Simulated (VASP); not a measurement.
# LaSi (Pm-3m) in VASP: further runs

One crystal, LaSi, is run at these levels: PBEsol; tasks: single point.

All numbers are computed with VASP 6.6.1; they aren't measurements. Logs are shortened: lines on timing, memory, paths and dates and some standing lists are left out, and cuts for length are marked.

### Step 1. Starting point

The structure is cubic, space group Pm-3m (No. 221). The conventional cell has a = 3.684 Å, b = 3.684 Å, c = 3.684 Å, α = 90.00°, β = 90.00°, γ = 90.00°. Around La (site symmetry m-3m) lie 8 Si at 3.19 Å. Around Si (site symmetry m-3m) lie 8 La at 3.19 Å.

The cell comes from a database or a generator and needn't be the stable form of this composition.

### Step 2. Single point, PBEsol

INCAR reads:

```
SYSTEM = LaSi
PREC     = Accurate       ! precision mode
ENCUT    = 520            ! plane-wave cutoff, eV
EDIFF    = 1E-6           ! SCF threshold, eV
ISMEAR   = 0              ! smearing method
SIGMA    = 0.05           ! smearing width, eV
LREAL    = .FALSE.        ! projectors in reciprocal space
LASPH    = .TRUE.         ! aspherical terms in the spheres
NELM     = 80             ! most SCF steps
ALGO     = Normal         ! electronic algorithm
ISIF     = 2              ! what is computed and relaxed
LWAVE    = .FALSE.        ! write WAVECAR
LCHARG   = .FALSE.        ! write CHGCAR
GGA      = PS             ! functional
NBANDS   = 14             ! bands
```

KPOINTS reads:

```
Automatic mesh
0
G
  8 8 8
  0 0 0
```

POSCAR reads:

```
LaSi
1.0
    3.6835402289      0.0000000000      0.0000000000
    0.0000000000      3.6835402289      0.0000000000
    0.0000000000      0.0000000000      3.6835402289
La Si
1 1
Direct
    0.0000000000      0.0000000000      0.0000000000
    0.5000000000      0.5000000000      0.5000000000
```

Potentials or basis: VASP PAW PBE potentials, release 64 (La, Si).

The run is started by

```console
$ cat potpaw_PBE.64/La/POTCAR potpaw_PBE.64/Si/POTCAR > POTCAR
$ mpirun -np 1 vasp_std > vasp.out
```

OUTCAR:

```text
SYSTEM = LaSi
   PREC = Accurate
   ENCUT = 520
   EDIFF = 1E-6
   ISMEAR = 0
   LREAL = .FALSE.
   LASPH = .TRUE.
   NELM = 80
   ISIF = 2
   GGA = PS

 ion  position               nearest neighbor table
   1  0.000  0.000  0.000-   2 3.19   2 3.19   2 3.19   2 3.19   2 3.19   2 3.19   2 3.19   2 3.19

   2  0.500  0.500  0.500-   1 3.19   1 3.19   1 3.19   1 3.19   1 3.19   1 3.19   1 3.19   1 3.19

  LATTYP: Found a simple cubic cell.
 ALAT       =     3.6835402289

  Lattice vectors:

 A1 = (   3.6835402289,   0.0000000000,   0.0000000000)
 A2 = (   0.0000000000,   3.6835402289,   0.0000000000)
 A3 = (   0.0000000000,   0.0000000000,   3.6835402289)

Analysis of symmetry for initial positions (statically):
=====================================================================
 Subroutine PRICEL returns:
 Original cell was already a primitive cell.

 Routine SETGRP: Setting up the symmetry group for a
 simple cubic supercell.

 Subroutine GETGRP returns: Found 48 space group operations
 (whereof 48 operations were pure point group operations)
 out of a pool of 48 trial point group operations.

The static configuration has the point symmetry O_h .

Analysis of symmetry for dynamics (positions and initial velocities):
=====================================================================
 Subroutine PRICEL returns:
 Original cell was already a primitive cell.

 Routine SETGRP: Setting up the symmetry group for a
 simple cubic supercell.

 Subroutine GETGRP returns: Found 48 space group operations
 (whereof 48 operations were pure point group operations)
 out of a pool of 48 trial point group operations.

The dynamic configuration has the point symmetry O_h .

 Subroutine INISYM returns: Found 48 space group operations
 (whereof 48 operations are pure point group operations),
 and found     1 'primitive' translations

----------------------------------------------------------------------------------------

                                     Primitive cell

  volume of cell :      49.9800

  direct lattice vectors                    reciprocal lattice vectors
     3.683540229  0.000000000  0.000000000     0.271477964  0.000000000  0.000000000
     0.000000000  3.683540229  0.000000000     0.000000000  0.271477964  0.000000000
     0.000000000  0.000000000  3.683540229     0.000000000  0.000000000  0.271477964

  length of vectors
     3.683540229  3.683540229  3.683540229     0.271477964  0.271477964  0.271477964

  position of ions in fractional coordinates (direct lattice)
     0.000000000  0.000000000  0.000000000
     0.500000000  0.500000000  0.500000000

  ion indices of the primitive-cell ions
   primitive index   ion index
                 1           1
                 2           2

----------------------------------------------------------------------------------------

 KPOINTS: Automatic mesh

Automatic generation of k-mesh.
 Grid dimensions read from file:
 generate k-points for:    8    8    8

 Generating k-lattice:

  Cartesian coordinates                     Fractional coordinates (reciprocal lattice)
     0.033934745  0.000000000  0.000000000     0.125000000  0.000000000  0.000000000
     0.000000000  0.033934745  0.000000000     0.000000000  0.125000000  0.000000000
     0.000000000  0.000000000  0.033934745     0.000000000  0.000000000  0.125000000

  Length of vectors
     0.033934745  0.033934745  0.033934745

  Shift w.r.t. Gamma in fractional coordinates (k-lattice)
     0.000000000  0.000000000  0.000000000

 Subroutine IBZKPT returns following result:
 ===========================================

 Found     35 irreducible k-points:

 Following reciprocal coordinates:
            Coordinates               Weight
  0.000000  0.000000  0.000000      1.000000
  0.125000  0.000000  0.000000      6.000000
  0.250000  0.000000  0.000000      6.000000
  0.375000  0.000000  0.000000      6.000000
  0.500000  0.000000  0.000000      3.000000
  0.125000  0.125000  0.000000     12.000000
[... 16 lines left out ...]
  0.375000  0.375000  0.125000     24.000000
  0.500000  0.375000  0.125000     24.000000
 [... further k-points ...]
   k-points           NKPTS =     35   k-points in BZ     NKDIM =     35   number of bands    NBANDS=     14
   number of dos      NEDOS =    301   number of ions     NIONS =      2
   total plane-waves  NPLWV =  21952
   dimension x,y,z NGX =    28 NGY =   28 NGZ =   28
   dimension x,y,z NGXF=    56 NGYF=   56 NGZF=   56
   ions per type =               1   1
   NGX,Y,Z   is equivalent  to a cutoff of  12.64, 12.64, 12.64 a.u.
   NGXF,Y,Z  is equivalent  to a cutoff of  25.27, 25.27, 25.27 a.u.
 SYSTEM =  LaSi
   PREC   = accura    normal or accurate (medium, high low for compatibility)
   ISTART =      0    job   : 0-new  1-cont  2-samecut
   ICHARG =      2    charge: 1-file 2-atom 10-const
   ISPIN  =      1    spin polarized calculation?
   LNONCOLLINEAR =      F non collinear calculations
   LSORBIT =      F    spin-orbit coupling
   LASPH  =      T    aspherical Exc in radial PAW
   ENCUT  =  520.0 eV  38.22 Ry    6.18 a.u.   6.85  6.85  6.85*2*pi/ulx,y,z
   NELM   =     80;   NELMIN=  2; NELMDL= -5     # of ELM steps
   EDIFF  = 0.1E-05   stopping-criterion for ELM
   LREAL  =      F    real-space projection
   EDIFFG = 0.1E-04   stopping-criterion for IOM
   NSW    =      0    number of steps for IOM
   IBRION =     -1    ionic relax: 0-MD 1-quasi-New 2-CG
   NFREE  =      0    steps in history (QN), initial steepest desc. (CG)
   ISIF   =      2    stress and relaxation
   ISYM   =      2    0-nonsym 1-usesym 2-fastsym
   POTIM  = 0.5000    time-step for ionic-motion
   TEBEG  =    0.0;   TEEND  =   0.0 temperature during run
   PSTRESS=    0.0 pullay stress
   NELECT =      15.0000    total number of electrons
   NUPDOWN=      -1.0000    fix difference up-down
   EMIN   =  10.00;   EMAX   =-10.00  energy-range for DOS
   EFERMI =   0.00;   METHOD = LEGACY
   ISMEAR =     0;   SIGMA  =   0.05  broadening in eV -4-tet -1-fermi 0-gaus
   EFERMI_NEDOS =   21; number of points for ismear=-14 and -15
   IALGO  =     38    algorithm
   IMIX   =      4    mixing-type and parameters
     AMIX     =   0.40;   BMIX     =  1.00
     AMIX_MAG =   1.60;   BMIX_MAG =  1.00
  volume/ion in A,a.u.               =      24.99       168.64
  Fermi-wavevector in a.u.,A,eV,Ry     =   1.096074  2.071279 16.345740  1.201378
  Thomas-Fermi vector in A             =   2.232409
   LORBIT       =      0    0 simple, 1 ext, 2 COOP (PROOUT), +10 PAW based schemes
   GGA     = PS    functional components
   LHFCALC =     F    Hartree Fock is set to
   AEXX    =    0.0000 exact exchange contribution
   IVDW    =     0    specifies the selected vdW correction
   LEPSILON=     F    determine dielectric tensor
   LRPA    =     F    only Hartree local field effects (RPA)
 non-spin polarized calculation
 Gauss-broadening in eV      SIGMA  =   0.05
  energy-cutoff  :      520.00
  volume of cell :       49.98
 maximum number of plane-waves:      1376
 NGX is ok and might be reduce to    28
   NGX = 13   NGY = 13   NGZ = 13

 number of electron      14.9999999 magnetization

 Free energy of the ion-electron system (eV)
  ---------------------------------------------------
  ext. energy  EPLUGINS =         0.00000000
  ---------------------------------------------------
  free energy    TOTEN  =       -12.00847602 eV

  energy without entropy =      -12.00614558  energy(sigma->0) =      -12.00731080

 E-fermi :   8.5106     XC(G=0): -10.3220

 val. band max:        8.4613787865   @ k =   0.3750   0.3750   0.1250
 cond. band min:       8.5270703961   @ k =   0.5000   0.2500   0.2500
 fundamental gap:      0.0656916096
 Fermi energy:         8.5106125728

 k-point     1 :       0.0000    0.0000    0.0000
  band No.  band energies     occupation
      1     -24.1381      2.00000
      2      -7.4872      2.00000
      3      -7.4872      2.00000
      4      -7.4872      2.00000
      5      -0.0704      2.00000
      6       7.3511      2.00000
      7       7.3511      2.00000
      8       9.4142      0.00000
      9       9.4142      0.00000
     10       9.4142      0.00000
     11      10.6937      0.00000
     12      10.6937      0.00000
     13      10.6937      0.00000
     14      10.9950      0.00000

 k-point     2 :       0.1250    0.0000    0.0000
  band No.  band energies     occupation
      1     -24.1253      2.00000
      2      -7.6647      2.00000
      3      -7.4711      2.00000
      4      -7.4711      2.00000
      5       0.1739      2.00000
      6       7.2641      2.00000
      7       7.4641      2.00000
      8       9.2316      0.00000
      9       9.2316      0.00000
     10       9.2622      0.00000
     11      10.6364      0.00000
     12      10.6835      0.00000
     13      10.6835      0.00000
     14      10.9646      0.00000

 k-point     3 :       0.2500    0.0000    0.0000
  band No.  band energies     occupation
      1     -24.0941      2.00000
      2      -8.0594      2.00000
      3      -7.4321      2.00000
      4      -7.4321      2.00000
      5       0.8017      2.00000
      6       6.4021      2.00000
      7       7.7809      2.00000
      8       8.7672      0.00000
      9       8.7672      0.00000
     10       9.7394      0.00000
     11      10.4530      0.00000
     12      10.6714      0.00000
     13      10.6714      0.00000
     14      10.9002      0.00000
[... 324 lines left out ...]
 k-point    23 :       0.3750    0.3750    0.1250
  band No.  band energies     occupation
      1     -23.9787      2.00000
      2      -8.2168      2.00000
      3      -8.1779      2.00000
      4      -7.4481      2.00000
      5       1.5520      2.00000
      6       6.1440      2.00000
      7       6.8005      2.00000
      8       8.4614      1.83624
      9       9.3952      0.00000
     10      10.4845      0.00000
     11      10.5182      0.00000
     12      10.8042      0.00000
     13      10.8096      0.00000
     14      11.0253      0.00000

 k-point    24 :       0.5000    0.3750    0.1250
  band No.  band energies     occupation
      1     -23.9663      2.00000
      2      -8.3235      2.00000
      3      -8.1636      2.00000
      4      -7.4312      2.00000
      5       1.5070      2.00000
      6       6.3570      2.00000
      7       6.5942      2.00000
      8       8.8478      0.00000
      9       8.9199      0.00000
     10      10.5137      0.00000
     11      10.6422      0.00000
     12      10.8100      0.00000
     13      10.8443      0.00000
     14      11.0839      0.00000

 [... further k-points ...]
[... 5 lines left out ...]
  --------------------------------------------------------------------------------------
  -------------------------------------------------------------------------------------
  Total       -0.3930301     -0.3930301     -0.3930301      0.0000000     -0.0000000      0.0000000
  in kB      -12.5991170    -12.5991170    -12.5991170      0.0000000     -0.0000000      0.0000000
  external PRESSURE =     -12.5991170 kB  Pullay stress =       0.0000000 kB

 VOLUME and BASIS-vectors are now :
 -----------------------------------------------------------------------------
  energy-cutoff  :      520.00
  volume of cell :       49.98
      direct lattice vectors                 reciprocal lattice vectors
     3.683540229  0.000000000  0.000000000     0.271477964  0.000000000  0.000000000
     0.000000000  3.683540229  0.000000000     0.000000000  0.271477964  0.000000000
     0.000000000  0.000000000  3.683540229     0.000000000  0.000000000  0.271477964

 POSITION                                       TOTAL-FORCE (eV/Angst)
 -----------------------------------------------------------------------------------
      0.00000      0.00000      0.00000         0.000000      0.000000      0.000000
      1.84177      1.84177      1.84177         0.000000      0.000000      0.000000
 -----------------------------------------------------------------------------------
    total drift:                               -0.000000      0.000000     -0.000000

  FREE ENERGIE OF THE ION-ELECTRON SYSTEM (eV)
  ---------------------------------------------------
  free  energy   TOTEN  =       -12.0084760153 eV

  energy  without entropy=      -12.0061455772  energy(sigma->0) =      -12.00731080
```

It took 25 s on 1 thread of AMD EPYC 7R43 (Zen 3), shared host; peak memory 0.14 GiB.

Results:

```yaml
Free_energy: -12.0085 eV
Pressure: -1.3 GPa
Band_gap_on_the_k_mesh: none (metal or under the smearing width)
```

Caveat: the PAW data sets were made with another functional, which shifts forces and pressure a little. Spin-orbit coupling is left out, which matters for the levels of La.

[end of part 1 of 2]
